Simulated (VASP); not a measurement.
Level of theory: PBE GGA, VASP's PBE PAW potentials (set 64) (plane waves; VASP).

VASP input:

INCAR:
```
ALGO  =  Normal
LREAL  =  .FALSE.
SIGMA  =  0.1   # width (eV)
PREC  =  Accurate
LCHARG  =  .FALSE.
ISIF  =  2   # forces and stress, cell fixed
LMAXMIX  =  4   # l cut-off of mixed one-centre charges
NELM  =  100   # most electronic steps
LASPH  =  .TRUE.   # aspherical one-centre terms
EDIFF  =  1E-6   # SCF stop (eV)
ENCUT  =  200   # plane-wave cut-off (eV)
SYSTEM  =  In
ISMEAR  =  1   # Methfessel-Paxton
LWAVE  =  .FALSE.
GGA  =  PE
```

File KPOINTS:
```
Automatic
0
G
14 14 14
```

File POSCAR:
```
In
5.0046860
 -0.3200348633   0.3296532490   0.5000000000
  0.3200348633  -0.3296532490   0.5000000000
  0.3200348633   0.3296532490  -0.5000000000
In
1
Cartesian
  0.0000000000   0.0000000000   0.0000000000
```

POTCAR, in this order: In_d (PBE.64 set). Program: vasp_std.

What will the output report for the number of irreducible k-points (NKPTS), number of bands (NBANDS), largest plane-wave count, number of space-group operations, FFT grid (NGX, NGY, NGZ)?

* **number of irreducible k-points (NKPTS)**: 428
* **number of bands (NBANDS)**: 10
* **largest plane-wave count**: 180
* **number of space-group operations**: 8
* **FFT grid (NGX, NGY, NGZ)**: 16 × 16 × 16

The crystal is In in a body-centred orthorhombic cell (Immm), a slightly distorted form of the bct structure. The cell was not relaxed at this level. The run is one of a series of settings (ENCUT = 200 against the base run), some of them coarse on purpose.
